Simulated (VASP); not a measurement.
Computed with PBEsol GGA, VASP's PBE PAW potentials (set 64) (plane waves; VASP). For the alloy's cell: Settings: 400 eV cut-off, 10×10×3 Γ-centred mesh, tetrahedra with Blöchl corrections, potentials Hg Se S.

```
end member          E (eV/atom)  V (Å³/atom)  gap (eV)
------------------  -----------  -----------  --------
HgS (zinc blende)       -2.6392        25.52      0.00
HgSe (zinc blende)      -2.4052        28.98      0.00
```

An ordered cell with a fraction 0.25 of the second end member relaxes to

```
CELL_PARAMETERS angstrom
      0.00000     2.97300     2.97300
      2.97300     0.00000     2.97300
     11.90982    11.90982    -0.01781
ATOMIC_POSITIONS crystal
  Hg 0.01178 0.01178 0.99117
  Hg 0.98939 0.98939 0.25796
  Hg 0.99693 0.99693 0.50231
  Hg 0.00305 0.00305 0.74771
  Se 0.24676 0.24676 0.06493
  S  0.24439 0.24439 0.31671
  S  0.25052 0.25052 0.56211
  S  0.25719 0.25719 0.80711
```

Unless said otherwise, spin-orbit coupling is left out, though it shifts the bands of the heavy elements here.

Task: Estimate the mixing energy, the deviation from a linear volume and the gap.

Result: Its energy is -2.5754 eV/atom, so the mixing energy is 5 meV/atom. The volume of 26.34 Å³/atom lies -0.2 % from the linear mean. The cell is without a gap at this level.
